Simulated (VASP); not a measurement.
Runs of VASP 6.6.1 on Co. The structure is cubic, space group Pm-3m (No. 221). The conventional cell has a = 2.225 Å, b = 2.225 Å, c = 2.225 Å, α = 90.00°, β = 90.00°, γ = 90.00°. Co (site symmetry m-3m) has 6 Co at 2.22 Å as nearest neighbours. This isn't the form of Co at room conditions, which is hcp.

| task | cell | k mesh | cutoff (eV) | gap on the mesh (eV) | pressure (GPa) |
| --- | --- | --- | --- | --- | --- |
| single point | Pm-3m, 11.01 Å³/atom | 23 × 23 × 23 | 520 | none | -0.9 |
| relaxation of cell and atoms | relaxed | 14 × 14 × 14 | 600 | none | 0.0 |
| single point | Pm-3m, 10.57 Å³/atom | 16 × 16 × 16 | 520 | none | (a) |
| single point | Pm-3m, 11.01 Å³/atom | 14 × 14 × 14 | 520 | none | -1.0 |
| single point | Pm-3m, 11.01 Å³/atom | 16 × 16 × 16 | 520 | none | -0.9 |

Alike in all rows: level LDA; potentials or basis VASP PAW LDA potentials, release 64 (Co); no spin polarisation; smearing fermi-dirac 0.1 eV.

Estimate the missing entries.

(a) 9.1.

Caveats: the run has no spin polarisation.

A gap of «none» marks a metal or a gap under the smearing width.

Wall time of the runs: LDA single point (4 runs), 4.8 to 18 s each; LDA cell relaxation, 15 s. They ran on one MPI rank of Intel Xeon Platinum 8559C (Emerald Rapids). Launch command: `mpirun -np 1 vasp_std > vasp.out`. This isn't a like-for-like benchmark. The hosts were shared with other jobs.
